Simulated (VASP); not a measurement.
# A VASP study of MnS (Alabandite) (AM05 + U): structure first, properties next, part 5 of 10

Aim: relax MnS (Alabandite), then compute properties on the relaxed cell. The start is a cell from a database of measured crystal structures.

VASP 6.6.1, plane waves and PAW; the level of theory is named at each step.

Still holding for the runs below: The magnetic order is the lowest of the few collinear ones that converged above; longer or canted patterns were not tried. The cell is doubled for it, so bands and modes from the zone boundary of the chemical cell fold onto Γ and the labels are those of the larger cell.

So far, gap on the k-mesh (eV): step 2 (magnetic order: ferromagnetic) 1.01; step 3 (magnetic order: antiferromagnetic, q = (0, 0, 1/2)) 2.51; step 4 (magnetic order: antiferromagnetic, q = (1/2, 1/2, 0)) 1.60. The relaxed cell has a = 3.687, c = 8.995 Å (conventional setting).

### 7. Density, ELF and potential (AM05 + U)

Level of this step: AM05, DFT+U (Mn d 5 eV), spin-polarised from an antiferromagnetic start; plane waves and PAW (Mn_pv, S) (VASP).

A single point on the relaxed cell gives a clean self-consistent state, with density, ELF and potential written out.

File INCAR:

```
SYSTEM = MnS
PREC = Accurate
ENCUT = 400
EDIFF = 1E-06
NELM = 100
ISMEAR = 0
SIGMA = 0.05
LREAL = .FALSE.
ALGO = Normal
GGA = AM
NBANDS = 27
ISPIN = 2
MAGMOM = 4.55 -4.55 0 0
LDAU = .TRUE.
LDAUTYPE = 2
LDAUL = 2 -1
LDAUU = 5 0
LDAUJ = 0 0
LDAUPRINT = 1
LASPH = .TRUE.
LMAXMIX = 4
LORBIT = 11
LWAVE = .FALSE.
LCHARG = .TRUE.
ISIF = 2
LELF = .TRUE.
LVHAR = .TRUE.
```

File POSCAR:

```
MnS
1.0
    0.0000000000      2.6069412268      2.6069412268
    2.6069412268      0.0000000000      2.6069412268
    5.2002413406      5.2002413406      0.0136411129
Mn S
2 2
Direct
    0.0000000000      0.0000000000      0.0000000000
    0.0000000000      0.0000000000      0.5000000000
    0.5000000000      0.5000000000      0.2500000000
    0.5000000000      0.5000000000      0.7500000000
```

File KPOINTS:

```
Automatic mesh
0
Gamma
6 6 6
0 0 0
```

Potentials, in the order of the species: Mn_pv and S (PBE family, release 64).

Launch:

```sh
> mpirun -np 4 vasp_std
```

The log of the run:

```text
[banner, memory and clock lines left out]
running    4 mpi-ranks, on    1 nodes
 distrk:  each k-point on    4 cores,    1 groups
 distr:  one band on    1 cores,    4 groups

 POSCAR found type information on POSCAR MnS
 POSCAR found :  2 types and       4 ions
 [... a notice as in an earlier step ...]

 LDA part: xc-table for (Slater+PW92), standard interpolation
|                                                                             |
|           W    W    AA    RRRRR   N    N  II  N    N   GGGG   !!!           |
|           W    W   A  A   R    R  NN   N  II  NN   N  G    G  !!!           |
|           W    W  A    A  R    R  N N  N  II  N N  N  G       !!!           |
|           W WW W  AAAAAA  RRRRR   N  N N  II  N  N N  G  GGG   !            |
|           WW  WW  A    A  R   R   N   NN  II  N   NN  G    G                |
|           W    W  A    A  R    R  N    N  II  N    N   GGGG   !!!           |
|                                                                             |
|     The number of bands has been changed from the values supplied in        |
|     The orbitals not found in the WAVECAR file will be initialized with     |
|     random numbers, which is usually adequate. For correlated               |
|     calculations, however, you should redo the groundstate calculation.     |
|     I found NBANDS = 27. Now, NBANDS = 28.                                  |
|                                                                             |

 POSCAR, INCAR and KPOINTS ok, starting setup
 FFT: planning ... GRIDC
 FFT: planning ... GRID_SOFT
 FFT: planning ... GRID
 WAVECAR not read
 entering main loop
       N       E                     dE             d eps       ncg     rms          rms(c)
DAV:   1     0.338223942961E+03    0.33822E+03   -0.18388E+04  3952   0.122E+03
DAV:   2     0.237640181202E+00   -0.33799E+03   -0.32557E+03  3644   0.368E+02
DAV:   3    -0.239272040879E+02   -0.24165E+02   -0.23841E+02  4172   0.104E+02
DAV:   4    -0.245362280194E+02   -0.60902E+00   -0.60740E+00  4212   0.167E+01
DAV:   5    -0.245470973565E+02   -0.10869E-01   -0.10867E-01  4228   0.250E+00    0.151E+01
DAV:   6    -0.248977934292E+02   -0.35070E+00   -0.14904E+01  3648   0.424E+01    0.160E+01
DAV:   7    -0.259186153492E+02   -0.10208E+01   -0.30086E+00  4028   0.121E+01    0.927E+00
DAV:   8    -0.258949213773E+02    0.23694E-01   -0.27308E-01  4000   0.417E+00    0.530E+00
DAV:   9    -0.259399041632E+02   -0.44983E-01   -0.41043E-02  3992   0.230E+00    0.549E-01
DAV:  10    -0.259422985910E+02   -0.23944E-02   -0.11264E-02  4408   0.139E+00    0.325E-01
DAV:  11    -0.259426766365E+02   -0.37805E-03   -0.14815E-03  3960   0.263E-01    0.211E-01
DAV:  12    -0.259428020031E+02   -0.12537E-03   -0.19165E-04  4148   0.102E-01    0.795E-02
DAV:  13    -0.259428191195E+02   -0.17116E-04   -0.15205E-05  4212   0.409E-02    0.235E-02
DAV:  14    -0.259428206179E+02   -0.14983E-05   -0.46273E-06  3484   0.146E-02    0.952E-03
DAV:  15    -0.259428219661E+02   -0.13482E-05   -0.25927E-06  3504   0.126E-02    0.440E-03
DAV:  16    -0.259428222632E+02   -0.29718E-06   -0.57442E-07  2072   0.536E-03
   1 F= -.25942822E+02 E0= -.25942822E+02  d E =-.292183E-19  mag=     0.0000
```

Wall time 41 s (4 MPI ranks of AMD EPYC 7R43, shared host); peak memory 0.39 GiB.

Parts of OUTCAR (step 7):

```text
   k-points           NKPTS =     32   k-points in BZ     NKDIM =     32   number of bands    NBANDS=     28

   ENCUT  =  400.0 eV  29.40 Ry    5.42 a.u.   6.01  6.01 11.99*2*pi/ulx,y,z

   NELECT =      38.0000    total number of electrons

atom =   1  type =  1  l = 2

 onsite density matrix

spin component  1

  0.9354 -0.0001 -0.0008 -0.0001  0.0000
 -0.0001  0.9354 -0.0004  0.0001  0.0007
 -0.0008 -0.0004  0.9566 -0.0004  0.0000
 -0.0001  0.0001 -0.0004  0.9354 -0.0007
  0.0000  0.0007  0.0000 -0.0007  0.9566

spin component  2

  0.0147 -0.0000  0.0008 -0.0000  0.0000
 -0.0000  0.0147  0.0004  0.0000 -0.0007
  0.0008  0.0004  0.0801  0.0004 -0.0000
 -0.0000  0.0000  0.0004  0.0147  0.0007
  0.0000 -0.0007 -0.0000  0.0007  0.0801

 occupancies and eigenvectors

  o =  0.0147  v =  0.0000  0.0000  0.0000  0.0000  0.0000 -0.8164 -0.4086  0.0153 -0.4078 -0.0000      0.0000  0.0000  0.0000  0.0000  0.0000  0.0000  0.0000  0.0000  0.0000  0.0000
  o =  0.0147  v =  0.0000  0.0000  0.0000  0.0000  0.0000 -0.0004  0.7068  0.0000 -0.7072  0.0153      0.0000  0.0000  0.0000  0.0000  0.0000  0.0000  0.0000  0.0000  0.0000  0.0000
  o =  0.0147  v =  0.0000  0.0000  0.0000  0.0000  0.0000 -0.5774  0.5774 -0.0000  0.5774 -0.0000      0.0000  0.0000  0.0000  0.0000  0.0000  0.0000  0.0000  0.0000  0.0000  0.0000
  o =  0.0801  v =  0.0000  0.0000  0.0000  0.0000  0.0000 -0.0000  0.0109 -0.0000 -0.0109 -0.9999      0.0000  0.0000  0.0000  0.0000  0.0000  0.0000  0.0000  0.0000  0.0000  0.0000
  o =  0.0801  v =  0.0000  0.0000  0.0000  0.0000  0.0000  0.0125  0.0063  0.9999  0.0063 -0.0000      0.0000  0.0000  0.0000  0.0000  0.0000  0.0000  0.0000  0.0000  0.0000  0.0000
  o =  0.9353  v =  0.8156  0.4078  0.0459  0.4078  0.0000  0.0000  0.0000  0.0000  0.0000  0.0000      0.0000  0.0000  0.0000  0.0000  0.0000  0.0000  0.0000  0.0000  0.0000  0.0000
  o =  0.9353  v =  0.0000  0.7064  0.0000 -0.7064 -0.0459  0.0000  0.0000  0.0000  0.0000  0.0000      0.0000  0.0000  0.0000  0.0000  0.0000  0.0000  0.0000  0.0000  0.0000  0.0000
  o =  0.9355  v = -0.5774  0.5774  0.0000  0.5774 -0.0000  0.0000  0.0000  0.0000  0.0000  0.0000      0.0000  0.0000  0.0000  0.0000  0.0000  0.0000  0.0000  0.0000  0.0000  0.0000
  o =  0.9567  v = -0.0000 -0.0324  0.0000  0.0324 -0.9989  0.0000  0.0000  0.0000  0.0000  0.0000      0.0000  0.0000  0.0000  0.0000  0.0000  0.0000  0.0000  0.0000  0.0000  0.0000
  o =  0.9567  v =  0.0375  0.0187 -0.9989  0.0187 -0.0000  0.0000  0.0000  0.0000  0.0000  0.0000      0.0000  0.0000  0.0000  0.0000  0.0000  0.0000  0.0000  0.0000  0.0000  0.0000

atom =   2  type =  1  l = 2

 onsite density matrix

spin component  1

spin component  2

  0.9354 -0.0001 -0.0008 -0.0001 -0.0000
 -0.0001  0.9354 -0.0004  0.0001  0.0007
 -0.0008 -0.0004  0.9566 -0.0004  0.0000
 -0.0001  0.0001 -0.0004  0.9354 -0.0007
 -0.0000  0.0007  0.0000 -0.0007  0.9566

 occupancies and eigenvectors

  o =  0.0147  v = -0.8164 -0.4088  0.0153 -0.4076 -0.0000  0.0000  0.0000  0.0000  0.0000  0.0000      0.0000  0.0000  0.0000  0.0000  0.0000  0.0000  0.0000  0.0000  0.0000  0.0000
  o =  0.0147  v = -0.0007  0.7067  0.0000 -0.7074  0.0153  0.0000  0.0000  0.0000  0.0000  0.0000      0.0000  0.0000  0.0000  0.0000  0.0000  0.0000  0.0000  0.0000  0.0000  0.0000
  o =  0.0147  v =  0.5774 -0.5774  0.0000 -0.5774  0.0000  0.0000  0.0000  0.0000  0.0000  0.0000      0.0000  0.0000  0.0000  0.0000  0.0000  0.0000  0.0000  0.0000  0.0000  0.0000
  o =  0.0801  v =  0.0000  0.0109  0.0000 -0.0109 -0.9999  0.0000  0.0000  0.0000  0.0000  0.0000      0.0000  0.0000  0.0000  0.0000  0.0000  0.0000  0.0000  0.0000  0.0000  0.0000
  o =  0.0801  v = -0.0125 -0.0063 -0.9999 -0.0063 -0.0000  0.0000  0.0000  0.0000  0.0000  0.0000      0.0000  0.0000  0.0000  0.0000  0.0000  0.0000  0.0000  0.0000  0.0000  0.0000
  o =  0.9353  v =  0.0000  0.0000  0.0000  0.0000  0.0000  0.8156  0.4078  0.0459  0.4078  0.0000      0.0000  0.0000  0.0000  0.0000  0.0000  0.0000  0.0000  0.0000  0.0000  0.0000
  o =  0.9353  v =  0.0000  0.0000  0.0000  0.0000  0.0000  0.0000  0.7064  0.0000 -0.7064 -0.0459      0.0000  0.0000  0.0000  0.0000  0.0000  0.0000  0.0000  0.0000  0.0000  0.0000
  o =  0.9355  v =  0.0000  0.0000  0.0000  0.0000  0.0000  0.5774 -0.5774 -0.0000 -0.5774  0.0000      0.0000  0.0000  0.0000  0.0000  0.0000  0.0000  0.0000  0.0000  0.0000  0.0000
  o =  0.9567  v =  0.0000  0.0000  0.0000  0.0000  0.0000  0.0000  0.0324  0.0000 -0.0324  0.9989      0.0000  0.0000  0.0000  0.0000  0.0000  0.0000  0.0000  0.0000  0.0000  0.0000
  o =  0.9567  v =  0.0000  0.0000  0.0000  0.0000  0.0000 -0.0375 -0.0187  0.9989 -0.0187 -0.0000      0.0000  0.0000  0.0000  0.0000  0.0000  0.0000  0.0000  0.0000  0.0000  0.0000

 E-fermi :   6.0370

 spin component 1
 k-point     1 :       0.0000    0.0000    0.0000
  band No.  band energies     occupation
    ...
     15       4.8989      1.00000
     16       4.8989      1.00000
     17       5.0564      1.00000
     18       5.0565      1.00000
     19       5.0936      1.00000
     20       8.8468      0.00000
     21       9.3455      0.00000
     22       9.3455      0.00000
     23       9.3974      0.00000
     24       9.6411      0.00000
    ...

 k-point     2 :       0.1667    0.0000    0.0000
  band No.  band energies     occupation
    ...
     15       3.5452      1.00000
     16       3.8532      1.00000
     17       4.2862      1.00000
     18       5.3458      1.00000
     19       5.3527      1.00000
     20       8.9640      0.00000
     21       9.3186      0.00000
     22       9.6335      0.00000
     23       9.8695      0.00000
     24       9.9343      0.00000
    ...

  Total        0.0124893      0.0124893      0.0124893     -0.0243148      0.0243148      0.0243148
  in kB        0.2834680      0.2834680      0.2834680     -0.5518688      0.5518688      0.5518688
  external PRESSURE =       0.2834680 kB  Pullay stress =       0.0000000 kB

 POSITION                                       TOTAL-FORCE (eV/Angst)
 -----------------------------------------------------------------------------------
      0.00000      0.00000      0.00000        -0.000000     -0.000000     -0.000000
      2.60012      2.60012      0.00682         0.000000      0.000000      0.000000
      2.60353      2.60353      2.61035         0.000000      0.000000      0.000000
      5.20365      5.20365      2.61717        -0.000000     -0.000000      0.000000
 -----------------------------------------------------------------------------------
    total drift:                                0.000000      0.000000     -0.000000

  FREE ENERGIE OF THE ION-ELECTRON SYSTEM (eV)
  ---------------------------------------------------
  free  energy   TOTEN  =       -25.9428222632 eV

  energy  without entropy=      -25.9428222632  energy(sigma->0) =      -25.94282226

[... 6 parts as in an earlier step ...]

[... 11 further parts left out ...]
```

With spin, VASP writes an ELF for each channel.

This step gave:

```yaml
scf_cycles: 16
bands: 28
free_energy_toten: -25.94 eV
fermi_energy: 6.037 eV
pressure: 0.02835 GPa
```

Valence electrons inside each PAW sphere by angular momentum. Sphere charges, by row:

| atom | s (e) | p (e) | d (e) | tot (e) |
| --- | --- | --- | --- | --- |
| Mn1 | 0.22 | 6.174 | 4.906 | 11.3 |
| Mn2 | 0.22 | 6.174 | 4.906 | 11.3 |
| S3 | 1.313 | 2.443 | 0 | 3.756 |
| S4 | 1.313 | 2.443 | 0 | 3.756 |

Spin density in the ac plane at fractional y = 0.000, with atoms of Mn within 0.2 Å of it.

Values in e/Å³, 24 rows by 14 columns, each cell a mean:
```
 5.5  5.0  2.6  0.6  0.2  0.1  0.0  0.0  0.0  0.0  0.1  0.3  1.1  3.2
 2.2  2.6  1.8  0.6  0.2  0.1  0.0  0.0  0.0  0.0  0.0  0.1  0.3  0.9
 0.4  0.6  0.5  0.3  0.2  0.1  0.0  0.0  0.0  0.0  0.0  0.0  0.1  0.2
 0.1  0.1  0.2  0.1  0.1  0.0  0.0  0.0  0.0  0.0  0.0  0.0  0.0  0.0
 0.0  0.0  0.0  0.0  0.0  0.0  0.0  0.0  0.0  0.0  0.0  0.0  0.0  0.0
 0.0  0.0  0.0  0.0  0.0  0.0  0.0  0.0  0.0  0.0  0.0  0.0  0.0  0.0
 0.0  0.0  0.0  0.0  0.0  0.0  0.0  0.0  0.0  0.0  0.0  0.0  0.0  0.0
 0.0  0.0  0.0  0.0  0.0  0.0  0.0  0.0  0.0  0.0 -0.1 -0.1 -0.1 -0.1
-0.2 -0.1  0.0  0.0  0.0  0.0  0.0  0.0  0.0 -0.1 -0.2 -0.3 -0.3 -0.3
-1.0 -0.4 -0.1  0.0  0.0  0.0  0.0  0.0  0.0 -0.1 -0.2 -0.8 -1.5 -1.7
-3.7 -1.8 -0.5 -0.1  0.0  0.0  0.0  0.0  0.0 -0.1 -0.2 -1.1 -3.0 -4.5
-6.9 -4.6 -1.8 -0.3 -0.1  0.0  0.0  0.0  0.0  0.0 -0.2 -0.8 -2.8 -5.7
-5.8 -5.1 -2.6 -0.6 -0.2 -0.1  0.0  0.0  0.0  0.0 -0.1 -0.3 -1.3 -3.4
-2.0 -2.4 -1.7 -0.6 -0.2 -0.1  0.0  0.0  0.0  0.0  0.0 -0.1 -0.3 -0.8
-0.4 -0.6 -0.6 -0.3 -0.2 -0.1  0.0  0.0  0.0  0.0  0.0  0.0 -0.1 -0.2
-0.1 -0.1 -0.1 -0.1 -0.1  0.0  0.0  0.0  0.0  0.0  0.0  0.0  0.0  0.0
 0.0  0.0  0.0  0.0  0.0  0.0  0.0  0.0  0.0  0.0  0.0  0.0  0.0  0.0
 0.0  0.0  0.0  0.0  0.0  0.0  0.0  0.0  0.0  0.0  0.0  0.0  0.0  0.0
 0.0  0.0  0.0  0.0  0.0  0.0  0.0  0.0  0.0  0.0  0.0  0.0  0.0  0.0
 0.0  0.0  0.0  0.0  0.0  0.0  0.0  0.0  0.0  0.0  0.1  0.1  0.1  0.1
 0.2  0.1  0.0  0.0  0.0  0.0  0.0  0.0  0.0  0.1  0.2  0.3  0.4  0.3
 0.9  0.4  0.1  0.0  0.0  0.0  0.0  0.0  0.0  0.1  0.2  0.7  1.4  1.6
 4.0  2.0  0.6  0.1  0.0  0.0  0.0  0.0  0.0  0.1  0.2  1.1  3.0  4.6
 6.8  4.4  1.7  0.3  0.1  0.0  0.0  0.0  0.0  0.1  0.2  0.8  2.9  5.8
```
Columns run along a (3.7 Å), rows up along c (7.4 Å). Atoms in or near the plane, at fractional coordinates: Mn at (0.00, 0.00), Mn at (0.00, 0.50).

Valence density in the ac plane at fractional y = 0.000, with atoms of Mn within 0.2 Å of it. It is the smooth field of the valence electrons, not physical close to the nuclei.

Ten steps, logarithmic in the rise over the least value, from '_' (0 e/Å³) to '@' (16 e/Å³), each cell a mean:
```
@@@@%%++::____________--**%%
##%%##==::____________..--++
--====--..________________..
..........__________________
____________________________
____________________________
____________________________
______________________....__
..__________________..::----
**==..____________..::++**##
%%##==..__________..::**%%@@
@@@@##--..__________..++%%@@
@@@@%%==::____________--**%%
######==::____________..::++
==++==--..________________::
__......____________________
____________________________
____________________________
____________________________
______________________....__
::..________________..------
++--..____________..::++**##
%%##==..__________..::**%%@@
@@@@##--..__________..++%%@@
```
Columns run along a (3.7 Å), rows up along c (7.4 Å). Atoms in or near the plane, at fractional coordinates: Mn at (0.00, 0.00), Mn at (0.00, 0.50).

Electrostatic potential energy in the ac plane at fractional y = 0.000, with atoms of Mn within 0.2 Å of it. With pseudopotentials it is smooth inside the atoms' cores, unlike the true potential.

Ten even steps from '0' (-50 eV) to '9' (3 eV), each cell a mean:
```
00147999999630
11247999999863
54457999999997
88788999999999
99999999999999
99999999999999
99999999999999
99999999999888
78999999998656
35899999986322
02589999986300
00258999997410
00147999999630
11247999999864
54457999999987
88888999999999
99999999999999
99999999999999
99999999999999
99999999999889
78999999997656
35899999986322
02489999986300
00268999997310
```
Columns run along a (3.7 Å; values clipped at the 3rd and 97th percentile), rows up along c (7.4 Å). Atoms in or near the plane, at fractional coordinates: Mn at (0.00, 0.00), Mn at (0.00, 0.50).

In this run the pressure is 0.03 GPa, small enough to go on.

(Continued in part 6 of 10.)

[Lines on the potential files, build, host, timing and source positions are cut from VASP's logs without a mark.]

[Logs are printed without paths, hosts, clocks, repeated set-up lines and the standing remarks that a program may print on its own settings, such as how far it seeks lower states.]

[Hosts, paths, dates, database ids (printed as entryN), source tags and the programs' standing remarks are cut or masked in the printed files.]

[A measured line is paired with the nearest computed mode of its activity, which favours agreement.]

[In band tables of VASP the shares of atoms and orbitals are scaled to a sum of 1 inside the atoms' spheres.]
